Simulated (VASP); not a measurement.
Here is the system:

```
CELL_PARAMETERS angstrom
      1.78450    -3.09085     0.00000
      1.78450     3.09085     0.00000
      0.00000     0.00000     5.62691
ATOMIC_POSITIONS crystal
  Gd 0.33333 0.66667 0.25000
  Gd 0.66667 0.33333 0.75000
```

Method: PBE GGA with D3 dispersion (Becke-Johnson damping), VASP's PBE PAW potentials (set 64) (plane waves; VASP). Numerical set-up: 520 eV cut-off, 13×13×7 Γ-centred mesh, tetrahedra with Blöchl corrections, potentials Gd_3.

The 4f electrons are frozen in the core of the lanthanide potential, so the 4f levels and their magnetism are missing. The run is not spin-polarised, whereas real Gd is ferromagnetic at low temperature, with spin-split d bands.

Problem. Tabulate the total density of states (states/eV per cell) against energy (eV; zero at the valence-band maximum or, without a gap, the Fermi level), up to about 0.9 eV. The run holds only 13 bands, too few for the empty d states higher up.

Solution. 
```
E (eV) | DOS (states/eV)
    -9.91 |  0.00
    -9.72 |  0.00
    -9.53 |  0.00
    -9.44 |  0.00
    -9.25 |  0.00
    -9.06 |  0.00
    -8.87 |  0.00
    -8.69 |  0.00
    -8.59 |  0.00
    -8.40 |  0.00
    -8.21 |  0.00
    -8.03 |  0.00
    -7.84 |  0.00
    -7.74 |  0.00
    -7.56 |  0.00
    -7.37 |  0.00
    -7.18 |  0.00
    -6.99 |  0.00
    -6.90 |  0.00
    -6.71 |  0.00
    -6.52 |  0.00
    -6.33 |  0.00
    -6.14 |  0.00
    -6.05 |  0.00
    -5.86 |  0.00
    -5.67 |  0.00
    -5.49 |  0.00
    -5.30 |  0.00
    -5.20 |  0.00
    -5.02 |  0.00
    -4.83 |  0.00
    -4.64 |  0.07
    -4.45 | # 0.11
    -4.36 | # 0.14
    -4.17 | # 0.18
    -3.98 | # 0.21
    -3.79 | ## 0.25
    -3.60 | ## 0.29
    -3.51 | ## 0.33
    -3.32 | ## 0.37
    -3.13 | ### 0.41
    -2.95 | ### 0.44
    -2.85 | ### 0.48
    -2.66 | #### 0.60
    -2.48 | ##### 0.74
    -2.29 | ###### 0.98
    -2.10 | ############ 1.94
    -2.01 | ############# 2.06
    -1.82 | ########### 1.73
    -1.63 | ############ 1.92
    -1.44 | ################ 2.50
    -1.25 | ################ 2.49
    -1.16 | ################ 2.60
    -0.97 | ################ 2.52
    -0.78 | ############ 1.98
    -0.59 | ########### 1.82
    -0.41 | ############# 2.10
    -0.31 | ############### 2.41
    -0.12 | ##################### 3.45
     0.06 | ###################### 3.48
     0.25 | ############################## 4.81
     0.44 | ####### 1.16
     0.53 | ###### 0.95
     0.72 | ######## 1.26
     0.91 | ############# 2.14
```
Within 2 eV below the Fermi level the largest weight inside VASP's projection spheres is Gd d, then Gd p.

The compound is Gd in the hcp structure. It was relaxed first, which changed the volume by -6 %.
